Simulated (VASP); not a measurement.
Level of theory: PBE GGA, VASP's PBE PAW potentials (set 64) (plane waves; VASP).

VASP input:

**KPOINTS**
```
Automatic
0
gamma
  9 9 9
0 0 0
```

**INCAR**
```
SYSTEM = GaAs
PREC = Accurate
ENCUT = 500
EDIFF = 1E-6
NELM = 100
ALGO = Normal
LREAL = .FALSE.
LASPH = .TRUE.
ISMEAR = 0
SIGMA = 0.05
GGA = PE
LMAXMIX = 4
LWAVE = .FALSE.
LCHARG = .FALSE.
IBRION = 2
ISIF = 3
NSW = 40
EDIFFG = -0.02
PSTRESS = 300
```

File POSCAR:
```
GaAs
1.0
  0.0000000000   2.6858433177   2.6858433177
  2.6858433177   0.0000000000   2.6858433177
  2.6858433177   2.6858433177   0.0000000000
Ga As
1 1
Cart
  0.0000000000   0.0000000000   0.0000000000
  1.3429216588   1.3429216588   1.3429216588
```

POTCAR, in this order: Ga_d As (PBE.64 set). Program: vasp_std.

Output of the run:

**OSZICAR**
```
       N       E                     dE             d eps       ncg     rms          rms(c)
DAV:   1     0.843696301181E+02    0.84370E+02   -0.92391E+03   918   0.199E+03
DAV:   2    -0.165693250865E+01   -0.86027E+02   -0.83204E+02  1005   0.337E+02
DAV:   3    -0.792331040264E+01   -0.62664E+01   -0.62364E+01  1150   0.763E+01
DAV:   4    -0.801769766037E+01   -0.94387E-01   -0.94367E-01  1064   0.105E+01
DAV:   5    -0.801922126565E+01   -0.15236E-02   -0.15236E-02  1103   0.119E+00    0.346E+00
DAV:   6    -0.785261841633E+01    0.16660E+00   -0.26362E-01  1445   0.115E+01    0.212E+00
DAV:   7    -0.782156766644E+01    0.31051E-01   -0.10354E-01  1314   0.296E+00    0.597E-01
DAV:   8    -0.782197185860E+01   -0.40419E-03   -0.12216E-02  1065   0.167E+00    0.169E-01
DAV:   9    -0.782231418626E+01   -0.34233E-03   -0.11302E-03  1068   0.440E-01    0.432E-02
DAV:  10    -0.782236641808E+01   -0.52232E-04   -0.97651E-05  1205   0.155E-01    0.236E-02
DAV:  11    -0.782240567841E+01   -0.39260E-04   -0.60777E-05   980   0.766E-02    0.271E-03
DAV:  12    -0.782240594548E+01   -0.26707E-06   -0.13810E-06   845   0.238E-02
   1 F= -.56664961E+00 E0= -.56664961E+00  d E =-.566650E+00
       N       E                     dE             d eps       ncg     rms          rms(c)
DAV:   1    -0.120200372721E+02   -0.41976E+01   -0.58282E+01  1210   0.152E+02    0.150E+01
DAV:   2    -0.735682930851E+01    0.46632E+01   -0.13332E+01  1155   0.171E+02    0.541E+00
DAV:   3    -0.658556854280E+01    0.77126E+00   -0.59012E-01   991   0.904E+00    0.248E+00
DAV:   4    -0.639014871544E+01    0.19542E+00   -0.97045E-02  1255   0.371E+00    0.743E-01
DAV:   5    -0.638360941623E+01    0.65393E-02   -0.15140E-02  1387   0.214E+00    0.252E-01
DAV:   6    -0.638154999910E+01    0.20594E-02   -0.28449E-03   980   0.658E-01    0.420E-02
DAV:   7    -0.638155527452E+01   -0.52754E-05   -0.97386E-05  1123   0.173E-01    0.185E-02
DAV:   8    -0.638155823915E+01   -0.29646E-05   -0.11439E-05  1345   0.784E-02    0.290E-03
DAV:   9    -0.638155855110E+01   -0.31194E-06   -0.10244E-06   695   0.121E-02
   2 F= -.33421596E+00 E0= -.33421596E+00  d E =0.232434E+00
       N       E                     dE             d eps       ncg     rms          rms(c)
DAV:   1    -0.965407095602E+01   -0.32725E+01   -0.31228E+01  1200   0.160E+02    0.839E+00
DAV:   2    -0.799020526676E+01    0.16639E+01   -0.24413E+00  1145   0.360E+01    0.405E+00
DAV:   3    -0.751845911339E+01    0.47175E+00   -0.70761E-01  1200   0.209E+01    0.673E-01
DAV:   4    -0.747878590333E+01    0.39673E-01   -0.92637E-02  1080   0.707E+00    0.293E-01
DAV:   5    -0.747621458805E+01    0.25713E-02   -0.98935E-03  1105   0.249E+00    0.168E-01
DAV:   6    -0.747529088841E+01    0.92370E-03   -0.28767E-03  1105   0.130E+00    0.441E-02
DAV:   7    -0.747520490312E+01    0.85985E-04   -0.63147E-04  1215   0.704E-01    0.129E-02
DAV:   8    -0.747521644903E+01   -0.11546E-04   -0.11489E-04  1040   0.145E-01    0.148E-02
DAV:   9    -0.747521672198E+01   -0.27294E-06   -0.37161E-06  1038   0.177E-02
   3 F= -.64442178E+00 E0= -.64442178E+00  d E =-.777722E-01
       N       E                     dE             d eps       ncg     rms          rms(c)
DAV:   1    -0.746411473023E+01    0.11102E-01   -0.57033E-03  1215   0.181E+00    0.124E-01
DAV:   2    -0.746376598135E+01    0.34875E-03   -0.62015E-04  1150   0.751E-01    0.555E-02
DAV:   3    -0.746368217404E+01    0.83807E-04   -0.85312E-05  1215   0.239E-01    0.134E-02
DAV:   4    -0.746367403437E+01    0.81397E-05   -0.10891E-05  1166   0.529E-02    0.362E-03
DAV:   5    -0.746367355209E+01    0.48229E-06   -0.36961E-07   465   0.101E-02
   4 F= -.64453248E+00 E0= -.64453248E+00  d E =-.778829E-01
```

File OUTCAR:
```
------------------------ aborting loop because EDIFF is reached ----------------------------------------
  FORCE on cell =-STRESS in cart. coord.  units (eV):
  Direction    XX          YY          ZZ          XY          YZ          ZX
  --------------------------------------------------------------------------------------
  Total        6.8118714      6.8118714      6.8118714      0.0000000      0.0000000      0.0000000
  in kB      299.6801806    299.6801806    299.6801806      0.0000000      0.0000000      0.0000000
  external PRESSURE =      -0.3198194 kB  Pullay stress =     300.0000000 kB
  volume of cell :       36.42
      direct lattice vectors                 reciprocal lattice vectors
    -0.000000000  2.630851505  2.630851505    -0.190052536  0.190052536  0.190052536
     2.630851505  0.000000000  2.630851505     0.190052536 -0.190052536  0.190052536
     2.630851505  2.630851505 -0.000000000     0.190052536  0.190052536 -0.190052536
  FREE ENERGIE OF THE ION-ELECTRON SYSTEM (eV)
  ---------------------------------------------------
  free  energy   TOTEN  =        -7.4636735521 eV

  energy  without entropy=       -7.4636735521  energy(sigma->0) =       -7.46367355
  enthalpy is  TOTEN    =        -0.6445324847 eV   P V=        6.8191410674

 reached required accuracy - stopping structural energy minimisation
```
(Selected blocks of OUTCAR.)

File CONTCAR:
```
GaAs
   1.00000000000000
    -0.0000000000000000    2.6308515050468246    2.6308515050468246
     2.6308515050468246    0.0000000000000000    2.6308515050468246
     2.6308515050468246    2.6308515050468246   -0.0000000000000000
  Ga              As
     1     1
Direct
     0.0000000000000000    1.0000000000000000    1.0000000000000000
     0.2500000000000000    0.2500000000000000    0.2500000000000000
```

**OUTCAR**
```
 val. band max:        6.2268230498   @ k =   0.0000   0.0000   0.0000

 cond. band min:       7.1912890043   @ k =   0.4444   0.4444   0.0000


 Fermi energy:         6.4899376576

 k-point     1 :       0.0000    0.0000    0.0000
  band No.  band energies     occupation
      1      -9.1570      2.00000
      2      -9.1570      2.00000
      3      -9.1570      2.00000
      4      -9.0077      2.00000
      5      -9.0077      2.00000
      6      -8.2912      2.00000
      7       6.2268      2.00000
      8       6.2268      2.00000
      9       6.2268      2.00000
     10       8.4790      0.00000
     11       9.9460      0.00000
     12       9.9460      0.00000
     13       9.9460      0.00000

 k-point     2 :       0.1111    0.0000    0.0000
  band No.  band energies     occupation
      1      -9.1949      2.00000
      2      -9.1513      2.00000
      3      -9.1513      2.00000
      4      -9.0082      2.00000
      5      -9.0082      2.00000
      6      -8.0827      2.00000
      7       4.5288      2.00000
      8       5.9532      2.00000
      9       5.9532      2.00000
     10       8.9177      0.00000
     11      10.3249      0.00000
     12      10.3249      0.00000
     13      10.7702      0.00000

 k-point     3 :       0.2222    0.0000    0.0000
  band No.  band energies     occupation
      1      -9.2604      2.00000
      2      -9.1380      2.00000
      3      -9.1380      2.00000
      4      -9.0081      2.00000
      5      -9.0081      2.00000
      6      -7.5165      2.00000
      7       2.1011      2.00000
      8       5.4281      2.00000
      9       5.4281      2.00000
     10       8.5109      0.00000
     11      10.9170      0.00000
     12      10.9170      0.00000
     13      12.8180      0.00000

 k-point     4 :       0.3333    0.0000    0.0000
  band No.  band energies     occupation
      1      -9.3128      2.00000
      2      -9.1258      2.00000
      3      -9.1258      2.00000
...
```

Energy and stress use the plane-wave basis of the starting cell.

The compound is GaAs in the zinc blende structure. This run relaxes it under an external pressure of 30 GPa, where real GaAs has already transformed to a denser phase, so the compressed zinc blende cell is hypothetical. Symmetry was kept, so distortions that lower it aren't found.
